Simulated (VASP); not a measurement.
Input for VASP

File POSCAR:
```
Ga2Pt
1
    0.0000000000     2.9679200000     2.9679200000
    2.9679200000     0.0000000000     2.9679200000
    2.9679200000     2.9679200000     0.0000000000
Ga Pt
2 1
Direct
  0.7500000000   0.7500000000   0.7500000000
  0.2500000000   0.2500000000   0.2500000000
  0.0000000000   0.0000000000   0.0000000000
```

### KPOINTS
```
Automatic mesh
0
Gamma
7 7 7
0 0 0
```

INCAR:
```
SYSTEM = Ga2Pt
PREC = Accurate
ENCUT = 400
EDIFF = 1E-6
NELM = 100
ALGO = Normal
LREAL = .FALSE.
LASPH = .TRUE.
ISMEAR = 1
SIGMA = 0.1
LMAXMIX = 6
LWAVE = .FALSE.
LCHARG = .FALSE.
ISIF = 2
METAGGA = R2SCAN
LEPSILON = .TRUE.
```

POTCAR, in this order: Ga_d Pt (PBE.64 set). Program: vasp_std.

Output of the run:

standard output:
```
 POSCAR found type information on POSCAR GaPt
 POSCAR found :  2 types and       3 ions
 Reading from existing POTCAR
 Reading from existing POTCAR

 -----------------------------------------------------------------------------
|                                                                             |
|               ----> ADVICE to this user running VASP <----                  |
|                                                                             |
|     You enforced a specific xc type in the INCAR file but a different       |
|     type was found in the POTCAR file.                                      |
|     I HOPE YOU KNOW WHAT YOU ARE DOING!                                     |
|                                                                             |
 -----------------------------------------------------------------------------

 LDA part: xc-table for (None), standard interpolation
 POSCAR, INCAR and KPOINTS ok, starting setup
 WAVECAR not read
 entering main loop
       N       E                     dE             d eps       ncg     rms          rms(c)
DAV:   1     0.174238969812E+03    0.17424E+03   -0.16042E+04   916   0.255E+03
DAV:   2    -0.598897595985E+02   -0.23413E+03   -0.22626E+03   968   0.497E+02
DAV:   3    -0.814969561907E+02   -0.21607E+02   -0.21404E+02   964   0.125E+02
DAV:   4    -0.821045911406E+02   -0.60763E+00   -0.60519E+00  1064   0.220E+01
DAV:   5    -0.821194791023E+02   -0.14888E-01   -0.14886E-01  1128   0.317E+00    0.889E+00
DAV:   6    -0.763575411774E+02    0.57619E+01   -0.37407E+00  1018   0.182E+01    0.362E+00
DAV:   7    -0.762784686802E+02    0.79072E-01   -0.32714E-01   976   0.440E+00    0.228E+00
DAV:   8    -0.762862720169E+02   -0.78033E-02   -0.68187E-02  1130   0.201E+00    0.589E-01
DAV:   9    -0.762818713868E+02    0.44006E-02   -0.21042E-02  1120   0.108E+00    0.118E-01
DAV:  10    -0.762822932201E+02   -0.42183E-03   -0.15134E-03  1146   0.492E-01    0.476E-02
DAV:  11    -0.762823157433E+02   -0.22523E-04   -0.12872E-04  1004   0.112E-01    0.325E-02
DAV:  12    -0.762822786817E+02    0.37062E-04   -0.99466E-05  1042   0.999E-02    0.873E-03
DAV:  13    -0.762822836091E+02   -0.49274E-05   -0.74833E-06   882   0.271E-02    0.126E-03
DAV:  14    -0.762822842009E+02   -0.59187E-06   -0.30190E-07   632   0.677E-03
   1 F= -.76282284E+02 E0= -.76281685E+02  d E =-.179877E-02

 -----------------------------------------------------------------------------
|                                                                             |
|     EEEEEEE  RRRRRR   RRRRRR   OOOOOOO  RRRRRR      ###     ###     ###     |
|     E        R     R  R     R  O     O  R     R     ###     ###     ###     |
|     E        R     R  R     R  O     O  R     R     ###     ###     ###     |
|     EEEEE    RRRRRR   RRRRRR   O     O  RRRRRR       #       #       #      |
|     E        R   R    R   R    O     O  R   R                               |
|     E        R    R   R    R   O     O  R    R      ###     ###     ###     |
|     EEEEEEE  R     R  R     R  OOOOOOO  R     R     ###     ###     ###     |
|                                                                             |
|     You have switched on METAGGA and linear-response routines. This         |
|     combination is currently not supported. If you have selected            |
|     LEPSILON=.TRUE., you can try using LCALCEPS=.TRUE. instead. In all      |
|     other cases, VASP will stop. SOOO sorry...                              |
|                                                                             |
|       ---->  I REFUSE TO CONTINUE WITH THIS SICK JOB ... BYE!!! <----       |
|                                                                             |
 -----------------------------------------------------------------------------
```

Problem. From input and log, find the fault in this run and mend it.

Solution. The cause: LEPSILON was set with a meta-GGA. VASP stops with an error: You have switched on METAGGA and linear-response routines. This combination is currently not supported. If you have selected LEPSILON=.TRUE., you can try using LCALCEPS=.TRUE. instead. In all other cases, VASP will stop. SOOO sorry... ----> I REFUSE TO CONTINUE WITH THIS SICK JOB ... BYE!!! <---- To mend it, use a GGA with LEPSILON, or finite fields (LCALCEPS) with the meta-GGA. The plain static run on this cell (PBE GGA, plane waves, VASP's PBE PAW potentials (set 64)) converges, and its OSZICAR ends with
```
   1 F= -.13587837E+02 E0= -.13587222E+02  d E =-.184515E-02
```

The structure comes from a computed database's Ga2Pt entry (Fm-3m); how it stands against other phases isn't given here. The cell was not relaxed at this level.
